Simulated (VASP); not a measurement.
# ZnAgH3 (Pm-3m) in VASP: further runs

Runs on ZnAgH3. Level: PBEsol. Tasks: single point.

Program: VASP 6.6.1. These are calculated values, not measurements. Logs are shortened: lines on timing, memory, paths and dates and some standing lists are left out, and cuts for length are marked.

**1. The cell of the first run**

Symmetry: Pm-3m, No. 221, cubic system. Conventional cell: a = 3.548 Å, b = 3.548 Å, c = 3.548 Å, α = 90.00°, β = 90.00°, γ = 90.00°. Ag (site symmetry m-3m) has 12 H at 2.51 Å and 8 Zn at 3.07 Å within 3.3 Å. Zn (site symmetry m-3m) has 6 H at 1.77 Å within 2.4 Å. Within 2.4 Å of H (site symmetry 4/mmm) lie 2 Zn at 1.77 Å.

**2. Single point, PBEsol (8.93 Å³/atom)**

INCAR

```
SYSTEM = ZnAgH3
  ALGO = Normal
  EDIFF = 1E-6
  ENCUT = 500
  GGA = PS
  GGA_COMPAT = .False.
  ISIF = 2
  ISMEAR = -1
  LASPH = .True.
  LCHARG = .True.
  LELF = .True.
  LREAL = .False.
  LVHAR = .True.
  LWAVE = .False.
  NBANDS = 21
  NELM = 120
  PREC = Accurate
  SIGMA = 0.15
```

KPOINTS

```
k-points
0
Gamma
  10 10 10
  0 0 0
```

POSCAR

```
ZnAgH3
1.0
    3.5477000000      0.0000000000      0.0000000000
    0.0000000000      3.5477000000      0.0000000000
    0.0000000000      0.0000000000      3.5477000000
Ag Zn H
1 1 3
Direct
    0.0000000000      0.0000000000      0.0000000000
    0.5000000000      0.5000000000      0.5000000000
    0.5000000000      0.5000000000      0.0000000000
    0.5000000000      0.0000000000      0.5000000000
    0.0000000000      0.5000000000      0.5000000000
```

Potentials or basis: VASP PAW PBE potentials, release 64 (Ag, Zn, H).

The run is started by

```bash
$ cat potpaw_PBE.64/Ag/POTCAR potpaw_PBE.64/Zn/POTCAR potpaw_PBE.64/H/POTCAR > POTCAR
$ mpirun -np 1 vasp_std > vasp.out
```

OUTCAR:

```text
SYSTEM = ZnAgH3
   EDIFF = 1E-6
   ENCUT = 500
   GGA = PS
   ISIF = 2
   ISMEAR = -1
   LASPH = .True.
   LREAL = .False.
   NELM = 120
   PREC = Accurate

 ion  position               nearest neighbor table
   1  0.000  0.000  0.000-   2 3.07   2 3.07   2 3.07   2 3.07   2 3.07   2 3.07   2 3.07   2 3.07

   2  0.500  0.500  0.500-   3 1.77   4 1.77   5 1.77   3 1.77   4 1.77   5 1.77   1 3.07   1 3.07
                             1 3.07   1 3.07   1 3.07   1 3.07   1 3.07   1 3.07
   3  0.500  0.500  0.000-   2 1.77   2 1.77
   4  0.500  0.000  0.500-   2 1.77   2 1.77
   5  0.000  0.500  0.500-   2 1.77   2 1.77

  LATTYP: Found a simple cubic cell.
 ALAT       =     3.5477000000

  Lattice vectors:

 A1 = (   3.5477000000,   0.0000000000,   0.0000000000)
 A2 = (   0.0000000000,   3.5477000000,   0.0000000000)
 A3 = (   0.0000000000,   0.0000000000,   3.5477000000)

Analysis of symmetry for initial positions (statically):
=====================================================================
 Subroutine PRICEL returns:
 Original cell was already a primitive cell.

 Routine SETGRP: Setting up the symmetry group for a
 simple cubic supercell.

 Subroutine GETGRP returns: Found 48 space group operations
 (whereof 48 operations were pure point group operations)
 out of a pool of 48 trial point group operations.

The static configuration has the point symmetry O_h .

Analysis of symmetry for dynamics (positions and initial velocities):
=====================================================================
 Subroutine PRICEL returns:
 Original cell was already a primitive cell.

 Routine SETGRP: Setting up the symmetry group for a
 simple cubic supercell.

 Subroutine GETGRP returns: Found 48 space group operations
 (whereof 48 operations were pure point group operations)
 out of a pool of 48 trial point group operations.

The dynamic configuration has the point symmetry O_h .

 Subroutine INISYM returns: Found 48 space group operations
 (whereof 48 operations are pure point group operations),
 and found     1 'primitive' translations

----------------------------------------------------------------------------------------

                                     Primitive cell

  volume of cell :      44.6520

  direct lattice vectors                    reciprocal lattice vectors
     3.547700000  0.000000000  0.000000000     0.281872763  0.000000000  0.000000000
     0.000000000  3.547700000  0.000000000     0.000000000  0.281872763  0.000000000
     0.000000000  0.000000000  3.547700000     0.000000000  0.000000000  0.281872763

  length of vectors
     3.547700000  3.547700000  3.547700000     0.281872763  0.281872763  0.281872763

  position of ions in fractional coordinates (direct lattice)
     0.000000000  0.000000000  0.000000000
     0.500000000  0.500000000  0.500000000
     0.500000000  0.500000000  0.000000000
     0.500000000  0.000000000  0.500000000
     0.000000000  0.500000000  0.500000000

  ion indices of the primitive-cell ions
   primitive index   ion index
                 1           1
                 2           2
                 3           3
                 4           4
                 5           5

----------------------------------------------------------------------------------------

 KPOINTS: k-points

Automatic generation of k-mesh.
 Grid dimensions read from file:
 generate k-points for:   10   10   10

 Generating k-lattice:

  Cartesian coordinates                     Fractional coordinates (reciprocal lattice)
     0.028187276  0.000000000  0.000000000     0.100000000  0.000000000  0.000000000
     0.000000000  0.028187276  0.000000000     0.000000000  0.100000000  0.000000000
     0.000000000  0.000000000  0.028187276     0.000000000  0.000000000  0.100000000

  Length of vectors
     0.028187276  0.028187276  0.028187276

  Shift w.r.t. Gamma in fractional coordinates (k-lattice)
     0.000000000  0.000000000  0.000000000

 Subroutine IBZKPT returns following result:
 ===========================================

 Found     56 irreducible k-points:

 Following reciprocal coordinates:
            Coordinates               Weight
  0.000000  0.000000  0.000000      1.000000
  0.100000  0.000000  0.000000      6.000000
  0.200000  0.000000  0.000000      6.000000
  0.300000  0.000000  0.000000      6.000000
  0.400000  0.000000  0.000000      6.000000
  0.500000  0.000000  0.000000      3.000000
[... 16 lines left out ...]
  0.200000  0.100000  0.100000     24.000000
  0.300000  0.100000  0.100000     24.000000
 [... further k-points ...]
   k-points           NKPTS =     56   k-points in BZ     NKDIM =     56   number of bands    NBANDS=     21
   number of dos      NEDOS =    301   number of ions     NIONS =      5
   total plane-waves  NPLWV =  21952
   dimension x,y,z NGX =    28 NGY =   28 NGZ =   28
   dimension x,y,z NGXF=    56 NGYF=   56 NGZF=   56
   ions per type =               1   1   3
   NGX,Y,Z   is equivalent  to a cutoff of  13.12, 13.12, 13.12 a.u.
   NGXF,Y,Z  is equivalent  to a cutoff of  26.24, 26.24, 26.24 a.u.
 SYSTEM =  ZnAgH3
   PREC   = accura    normal or accurate (medium, high low for compatibility)
   ISTART =      0    job   : 0-new  1-cont  2-samecut
   ICHARG =      2    charge: 1-file 2-atom 10-const
   ISPIN  =      1    spin polarized calculation?
   LNONCOLLINEAR =      F non collinear calculations
   LSORBIT =      F    spin-orbit coupling
   LASPH  =      T    aspherical Exc in radial PAW
   ENCUT  =  500.0 eV  36.75 Ry    6.06 a.u.   6.47  6.47  6.47*2*pi/ulx,y,z
   NELM   =    120;   NELMIN=  2; NELMDL= -5     # of ELM steps
   EDIFF  = 0.1E-05   stopping-criterion for ELM
   LREAL  =      F    real-space projection
   EDIFFG = 0.1E-04   stopping-criterion for IOM
   NSW    =      0    number of steps for IOM
   IBRION =     -1    ionic relax: 0-MD 1-quasi-New 2-CG
   NFREE  =      0    steps in history (QN), initial steepest desc. (CG)
   ISIF   =      2    stress and relaxation
   ISYM   =      2    0-nonsym 1-usesym 2-fastsym
   POTIM  = 0.5000    time-step for ionic-motion
   TEBEG  =    0.0;   TEEND  =   0.0 temperature during run
   PSTRESS=    0.0 pullay stress
   NELECT =      26.0000    total number of electrons
   NUPDOWN=      -1.0000    fix difference up-down
   EMIN   =  10.00;   EMAX   =-10.00  energy-range for DOS
   EFERMI =   0.00;   METHOD = LEGACY
   ISMEAR =    -1;   SIGMA  =   0.15  broadening in eV -4-tet -1-fermi 0-gaus
   EFERMI_NEDOS =   21; number of points for ismear=-14 and -15
   IALGO  =     38    algorithm
   IMIX   =      4    mixing-type and parameters
     AMIX     =   0.40;   BMIX     =  1.00
     AMIX_MAG =   1.60;   BMIX_MAG =  1.00
  volume/ion in A,a.u.               =       8.93        60.27
  Fermi-wavevector in a.u.,A,eV,Ry     =   1.367054  2.583358 25.427073  1.868837
  Thomas-Fermi vector in A             =   2.493141
   LORBIT       =      0    0 simple, 1 ext, 2 COOP (PROOUT), +10 PAW based schemes
   GGA     = PS    functional components
   LHFCALC =     F    Hartree Fock is set to
   AEXX    =    0.0000 exact exchange contribution
   IVDW    =     0    specifies the selected vdW correction
   LEPSILON=     F    determine dielectric tensor
   LRPA    =     F    only Hartree local field effects (RPA)
 non-spin polarized calculation
  energy-cutoff  :      500.00
  volume of cell :       44.65
 maximum number of plane-waves:      1153
 NGX is ok and might be reduce to    28
   NGX = 13   NGY = 13   NGZ = 13

 number of electron      26.0000009 magnetization

 Free energy of the ion-electron system (eV)
  ---------------------------------------------------
  ext. energy  EPLUGINS =         0.00000000
  ---------------------------------------------------
  free energy    TOTEN  =       -12.17223541 eV

  energy without entropy =      -12.11068772  energy(sigma->0) =      -12.14146157

 E-fermi :   4.6363     XC(G=0): -11.3232

 val. band max:        4.6359438931   @ k =   0.1000   0.1000   0.0000
 cond. band min:       4.6437789319   @ k =   0.4000   0.4000   0.3000
 fundamental gap:      0.0078350388
 Fermi energy:         4.6363253039

 k-point     1 :       0.0000    0.0000    0.0000
  band No.  band energies     occupation
      1      -6.4882      2.00000
      2      -4.0969      2.00000
      3      -4.0969      2.00000
      4      -3.0070      2.00000
      5      -3.0070      2.00000
      6      -3.0070      2.00000
[... 13 lines left out ...]
     20      18.8969      0.00000
     21      19.2250      0.00000

 k-point     2 :       0.1000    0.0000    0.0000
  band No.  band energies     occupation
      1      -6.3734      2.00000
      2      -4.0824      2.00000
      3      -4.0636      2.00000
      4      -3.0122      2.00000
      5      -3.0122      2.00000
      6      -3.0036      2.00000
[... 13 lines left out ...]
     20      18.1132      0.00000
     21      18.1132      0.00000

 k-point     3 :       0.2000    0.0000    0.0000
  band No.  band energies     occupation
      1      -6.0406      2.00000
      2      -4.0439      2.00000
      3      -3.9660      2.00000
      4      -3.0258      2.00000
      5      -3.0258      2.00000
      6      -2.9947      2.00000
[... 13 lines left out ...]
     20      16.3869      0.00000
     21      16.7283      0.00000
[... 457 lines left out ...]
 k-point    23 :       0.2000    0.1000    0.1000
  band No.  band energies     occupation
      1      -5.8181      2.00000
      2      -3.9924      2.00000
      3      -3.9263      2.00000
      4      -3.0384      2.00000
      5      -3.0380      2.00000
      6      -3.0050      2.00000
[... 13 lines left out ...]
     20      16.4121      0.00000
     21      18.5542      0.00000

 k-point    24 :       0.3000    0.1000    0.1000
  band No.  band energies     occupation
      1      -5.3290      2.00000
      2      -3.9503      2.00000
      3      -3.7494      2.00000
      4      -3.0586      2.00000
      5      -3.0569      2.00000
      6      -3.0032      2.00000
[... 13 lines left out ...]
     20      16.2504      0.00000
     21      17.5977      0.00000

 [... further k-points ...]

------------------------ aborting loop because EDIFF is reached ----------------------------------------

  FORCE on cell =-STRESS in cart. coord.  units (eV):
  Direction    XX          YY          ZZ          XY          YZ          ZX
  --------------------------------------------------------------------------------------
  -------------------------------------------------------------------------------------
  Total        0.8286758      0.8286758      0.8286758     -0.0000000     -0.0000000      0.0000000
  in kB       29.7340854     29.7340854     29.7340854     -0.0000000     -0.0000000      0.0000000
  external PRESSURE =      29.7340854 kB  Pullay stress =       0.0000000 kB

 VOLUME and BASIS-vectors are now :
 -----------------------------------------------------------------------------
  energy-cutoff  :      500.00
  volume of cell :       44.65
      direct lattice vectors                 reciprocal lattice vectors
     3.547700000  0.000000000  0.000000000     0.281872763  0.000000000  0.000000000
     0.000000000  3.547700000  0.000000000     0.000000000  0.281872763  0.000000000
     0.000000000  0.000000000  3.547700000     0.000000000  0.000000000  0.281872763

 POSITION                                       TOTAL-FORCE (eV/Angst)
 -----------------------------------------------------------------------------------
      0.00000      0.00000      0.00000         0.000000      0.000000      0.000000
      1.77385      1.77385      1.77385         0.000000      0.000000      0.000000
      1.77385      1.77385      0.00000         0.000000      0.000000      0.000000
      1.77385      0.00000      1.77385         0.000000      0.000000      0.000000
      0.00000      1.77385      1.77385         0.000000      0.000000      0.000000
 -----------------------------------------------------------------------------------
    total drift:                                0.000000      0.000000      0.000000

  FREE ENERGIE OF THE ION-ELECTRON SYSTEM (eV)
  ---------------------------------------------------
  free  energy   TOTEN  =       -12.1722354136 eV

  energy  without entropy=      -12.1106877234  energy(sigma->0) =      -12.14146157
```

Run time: 36 s. Hardware: 1 thread of Intel Xeon 8481C, shared host; peak memory 0.19 GiB.

Results:

```yaml
Free_energy: -12.1722 eV
Pressure: 3.0 GPa
Band_gap_on_the_k_mesh: zero (bands 13 and 14 overlap by 2.36 eV)
```

Caveat: the PAW data sets were made with another functional, which shifts forces and pressure a little.

(Continued in part 2 of 2.)

The gap in the log of VASP goes by the Fermi energy; the results here count the filled bands.